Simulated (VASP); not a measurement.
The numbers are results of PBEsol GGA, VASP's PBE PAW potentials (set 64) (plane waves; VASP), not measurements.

Input for VASP

**KPOINTS**
```
Automatic mesh
0
Gamma
11 11 11
0 0 0
```

INCAR:
```
ALGO  =  Normal
EDIFF  =  1E-6
EDIFFG  =  -0.01
ENCUT  =  520
GGA  =  PS
IBRION  =  2
ISIF  =  3
ISMEAR  =  1
LASPH  =  T
LCHARG  =  F
LMAXMIX  =  4
LREAL  =  F
LWAVE  =  F
NELM  =  100
NSW  =  60
PREC  =  Accurate
SIGMA  =  0.1
SYSTEM  =  RhB
```

### POSCAR
```
RhB
1.0
  0.0000000000   2.6096230000   2.6096230000
  2.6096230000   0.0000000000   2.6096230000
  2.6096230000   2.6096230000   0.0000000000
Rh B
1 1
Cart
  0.0000000000   0.0000000000   0.0000000000
  1.3048115000   1.3048115000   1.3048115000
```

POTCAR, in this order: Rh_pv B (PBE.64 set). Program: vasp_std.

The run wrote:

OSZICAR:
```
       N       E                     dE             d eps       ncg     rms          rms(c)
DAV:   1     0.119218980233E+03    0.11922E+03   -0.10643E+04  1552   0.132E+03
DAV:   2    -0.118345517106E+02   -0.13105E+03   -0.12619E+03  1671   0.339E+02
DAV:   3    -0.145476140623E+02   -0.27131E+01   -0.26879E+01  1711   0.526E+01
DAV:   4    -0.145696212748E+02   -0.22007E-01   -0.22002E-01  1651   0.502E+00
DAV:   5    -0.145699713304E+02   -0.35006E-03   -0.35005E-03  1751   0.633E-01    0.940E+00
DAV:   6    -0.144719795842E+02    0.97992E-01   -0.85522E+00  1561   0.353E+01    0.723E+00
DAV:   7    -0.134816485644E+02    0.99033E+00   -0.29517E+00  1531   0.197E+01    0.135E+00
DAV:   8    -0.134815645613E+02    0.84003E-04   -0.77294E-02  1526   0.215E+00    0.845E-01
DAV:   9    -0.134787194667E+02    0.28451E-02   -0.59194E-03  1886   0.924E-01    0.963E-02
DAV:  10    -0.134786421259E+02    0.77341E-04   -0.47162E-04  1516   0.264E-01    0.235E-02
DAV:  11    -0.134786464331E+02   -0.43072E-05   -0.13884E-05  1805   0.376E-02    0.939E-03
DAV:  12    -0.134786470186E+02   -0.58554E-06   -0.19325E-06  1495   0.107E-02
   1 F= -.13478647E+02 E0= -.13478877E+02  d E =-.134786E+02
       N       E                     dE             d eps       ncg     rms          rms(c)
DAV:   1    -0.127885899680E+03   -0.11441E+03   -0.16023E+03  1466   0.482E+02    0.145E+02
DAV:   2    -0.180158616115E+02    0.10987E+03   -0.30820E+02  1456   0.270E+02    0.463E+01
DAV:   3    -0.157237171732E+02    0.22921E+01   -0.10211E+01  1711   0.394E+01    0.246E+01
DAV:   4    -0.142484230676E+02    0.14753E+01   -0.47047E+00  1486   0.247E+01    0.832E+00
DAV:   5    -0.142102124176E+02    0.38211E-01   -0.25777E-01  1671   0.699E+00    0.386E+00
DAV:   6    -0.142271109047E+02   -0.16898E-01   -0.45092E-02  1681   0.316E+00    0.259E+00
DAV:   7    -0.142123706227E+02    0.14740E-01   -0.50576E-02  1621   0.307E+00    0.451E-01
DAV:   8    -0.142123739059E+02   -0.32832E-05   -0.58665E-04  1761   0.271E-01    0.293E-01
DAV:   9    -0.142123473077E+02    0.26598E-04   -0.98969E-05  1586   0.140E-01    0.144E-02
DAV:  10    -0.142123438457E+02    0.34620E-05   -0.13943E-05  1761   0.506E-02    0.288E-03
DAV:  11    -0.142123439455E+02   -0.99761E-07   -0.34885E-07   783   0.720E-03
   2 F= -.14212344E+02 E0= -.14212413E+02  d E =-.733697E+00
       N       E                     dE             d eps       ncg     rms          rms(c)
DAV:   1    -0.346716651231E+02   -0.20459E+02   -0.27518E+02  1461   0.266E+02    0.468E+01
DAV:   2    -0.166705244721E+02    0.18001E+02   -0.81485E+01  1496   0.118E+02    0.193E+01
DAV:   3    -0.151602845335E+02    0.15102E+01   -0.41748E+00  1561   0.270E+01    0.167E+01
DAV:   4    -0.151259647899E+02    0.34320E-01   -0.21091E-01  1586   0.547E+00    0.137E+01
DAV:   5    -0.150598857898E+02    0.66079E-01   -0.14468E-01  1501   0.315E+00    0.422E+00
DAV:   6    -0.150591137129E+02    0.77208E-03   -0.19510E-02  1646   0.109E+00    0.725E-01
DAV:   7    -0.150593511032E+02   -0.23739E-03   -0.50814E-04  1566   0.207E-01    0.121E-01
DAV:   8    -0.150593434418E+02    0.76613E-05   -0.23068E-05  1741   0.464E-02    0.485E-02
DAV:   9    -0.150593430028E+02    0.43907E-06   -0.85689E-06  1660   0.310E-02
   3 F= -.15059343E+02 E0= -.15059398E+02  d E =-.158070E+01
       N       E                     dE             d eps       ncg     rms          rms(c)
DAV:   1    -0.150891008997E+02   -0.29757E-01   -0.34847E-01  1476   0.875E+00    0.147E+00
DAV:   2    -0.150665903871E+02    0.22511E-01   -0.14450E-01  1491   0.518E+00    0.667E-01
DAV:   3    -0.150611997733E+02    0.53906E-02   -0.13034E-02  1486   0.155E+00    0.135E-01
DAV:   4    -0.150609878633E+02    0.21191E-03   -0.15144E-03  1456   0.296E-01    0.341E-02
DAV:   5    -0.150609814470E+02    0.64162E-05   -0.58701E-05  1496   0.717E-02    0.319E-02
DAV:   6    -0.150609861666E+02   -0.47195E-05   -0.16520E-05  1601   0.395E-02    0.178E-03
DAV:   7    -0.150609859509E+02    0.21561E-06   -0.46601E-07   863   0.606E-03
   4 F= -.15060986E+02 E0= -.15061041E+02  d E =-.158234E+01
       N       E                     dE             d eps       ncg     rms          rms(c)
DAV:   1    -0.150865389991E+02   -0.25553E-01   -0.32197E-01  1491   0.843E+00    0.142E+00
DAV:   2    -0.150656475252E+02    0.20891E-01   -0.13185E-01  1501   0.496E+00    0.637E-01
DAV:   3    -0.150608436442E+02    0.48039E-02   -0.11619E-02  1491   0.146E+00    0.130E-01
DAV:   4    -0.150606485435E+02    0.19510E-03   -0.13789E-03  1456   0.283E-01    0.328E-02
DAV:   5    -0.150606430157E+02    0.55278E-05   -0.53996E-05  1511   0.686E-02    0.309E-02
DAV:   6    -0.150606473254E+02   -0.43097E-05   -0.15225E-05  1596   0.381E-02    0.166E-03
DAV:   7    -0.150606471236E+02    0.20176E-06   -0.42391E-07   863   0.583E-03
   5 F= -.15060647E+02 E0= -.15060703E+02  d E =-.158200E+01
       N       E                     dE             d eps       ncg     rms          rms(c)
DAV:   1    -0.151136622703E+02   -0.53015E-01   -0.66097E-01  1471   0.121E+01    0.192E+00
DAV:   2    -0.150712438605E+02    0.42418E-01   -0.28055E-01  1486   0.712E+00    0.875E-01
DAV:   3    -0.150609851176E+02    0.10259E-01   -0.23864E-02  1486   0.211E+00    0.171E-01
DAV:   4    -0.150605629062E+02    0.42221E-03   -0.26997E-03  1456   0.392E-01    0.457E-02
DAV:   5    -0.150605478259E+02    0.15080E-04   -0.63201E-05  1551   0.800E-02    0.370E-02
DAV:   6    -0.150605511242E+02   -0.32983E-05   -0.26344E-05  1601   0.467E-02    0.169E-03
DAV:   7    -0.150605513221E+02   -0.19785E-06   -0.36381E-07   918   0.770E-03
   6 F= -.15060551E+02 E0= -.15060606E+02  d E =0.958016E-04
       N       E                     dE             d eps       ncg     rms          rms(c)
DAV:   1    -0.150756842593E+02   -0.15133E-01   -0.18118E-01  1476   0.632E+00    0.106E+00
DAV:   2    -0.150639580095E+02    0.11726E-01   -0.75028E-02  1491   0.373E+00    0.478E-01
DAV:   3    -0.150611920908E+02    0.27659E-02   -0.66723E-03  1486   0.111E+00    0.959E-02
DAV:   4    -0.150610846502E+02    0.10744E-03   -0.78103E-04  1456   0.212E-01    0.244E-02
DAV:   5    -0.150610814426E+02    0.32076E-05   -0.30645E-05  1496   0.519E-02    0.228E-02
DAV:   6    -0.150610844357E+02   -0.29931E-05   -0.86505E-06  1601   0.288E-02    0.118E-03
DAV:   7    -0.150610842950E+02    0.14076E-06   -0.22003E-07   768   0.429E-03
   7 F= -.15061084E+02 E0= -.15061140E+02  d E =-.437171E-03
```

### OUTCAR
```
------------------------ aborting loop because EDIFF is reached ----------------------------------------
  FORCE on cell =-STRESS in cart. coord.  units (eV):
  Direction    XX          YY          ZZ          XY          YZ          ZX
  --------------------------------------------------------------------------------------
  Total       -0.0008631     -0.0008631     -0.0008631      0.0000000     -0.0000000     -0.0000000
  in kB       -0.0562195     -0.0562195     -0.0562195      0.0000000     -0.0000000     -0.0000000
  external PRESSURE =      -0.0562195 kB  Pullay stress =       0.0000000 kB
  volume of cell :       24.60
      direct lattice vectors                 reciprocal lattice vectors
    -0.000000000  2.308287443  2.308287443    -0.216610805  0.216610805  0.216610805
     2.308287443  0.000000000  2.308287443     0.216610805 -0.216610805  0.216610805
     2.308287443  2.308287443 -0.000000000     0.216610805  0.216610805 -0.216610805
 POSITION                                       TOTAL-FORCE (eV/Angst)
 -----------------------------------------------------------------------------------
      0.00000      0.00000      0.00000         0.000000     -0.000000      0.000000
      1.15414      1.15414      1.15414        -0.000000      0.000000     -0.000000
 -----------------------------------------------------------------------------------
    total drift:                                0.000001      0.000001      0.000001
  FREE ENERGIE OF THE ION-ELECTRON SYSTEM (eV)
  ---------------------------------------------------
  free  energy   TOTEN  =       -15.0610842950 eV

  energy  without entropy=      -15.0612501731  energy(sigma->0) =      -15.06113959

 reached required accuracy - stopping structural energy minimisation
```
(Selected blocks of OUTCAR.)

CONTCAR:
```
RhB
   1.00000000000000
    -0.0000000000000000    2.3082874426585809    2.3082874426585809
     2.3082874426585809    0.0000000000000000    2.3082874426585809
     2.3082874426585809    2.3082874426585809   -0.0000000000000000
  Rh              B
     1     1
Direct
     0.0000000000000000    0.0000000000000000    0.0000000000000000
     0.2500000000000000    0.2500000000000000    0.2500000000000000
```

### OUTCAR
```
 val. band max:        7.1084366071   @ k =  -0.2727   0.4545   0.1818

 cond. band min:       7.8229504351   @ k =  -0.4545   0.1818   0.0000


 Fermi energy:         7.1873178757

 k-point     1 :       0.0000    0.0000    0.0000
  band No.  band energies     occupation
      1     -38.9246      2.00000
      2     -38.9246      2.00000
      3     -38.9246      2.00000
      4      -2.3388      2.00000
      5       2.7102      2.00000
      6       2.7102      2.00000
      7       2.7102      2.00000
      8       5.6039      2.00000
      9       5.6039      2.00000
     10      16.1437      0.00000
     11      16.1437      0.00000
     12      16.1437      0.00000
     13      16.4466      0.00000

 k-point     2 :       0.0909    0.0000    0.0000
  band No.  band energies     occupation
      1     -38.9330      2.00000
      2     -38.9260      2.00000
      3     -38.9260      2.00000
      4      -2.1733      2.00000
      5       2.6686      2.00000
      6       2.7807      2.00000
      7       2.7807      2.00000
      8       5.5722      2.00000
      9       5.5722      2.00000
     10      15.5276      0.00000
     11      16.0127      0.00000
     12      16.0127      0.00000
     13      16.7390      0.00000

 k-point     3 :       0.1818    0.0000    0.0000
  band No.  band energies     occupation
      1     -38.9557      2.00000
      2     -38.9297      2.00000
      3     -38.9297      2.00000
      4      -1.7098      2.00000
      5       2.5954      2.00000
      6       2.9544      2.00000
      7       2.9544      2.00000
      8       5.5311      2.00000
      9       5.5311      2.00000
     10      13.9126      0.00000
     11      15.5879      0.00000
     12      15.5879      0.00000
     13      17.4808      0.00000

 k-point     4 :       0.2727    0.0000    0.0000
  band No.  band energies     occupation
      1     -38.9853      2.00000
      2     -38.9347      2.00000
      3     -38.9347      2.00000
...
```

Energy and stress use the plane-wave basis of the starting cell. The band edges are the highest filled and lowest empty levels on the 11 × 11 × 11 mesh, which misses the zone boundary, so the gap between them is an upper bound and can be too wide.

The structure was generated: RhB was put into the zinc blende type (F-43m), which need not be its known phase. This run relaxes it. Symmetry was kept, so distortions that lower it aren't found.
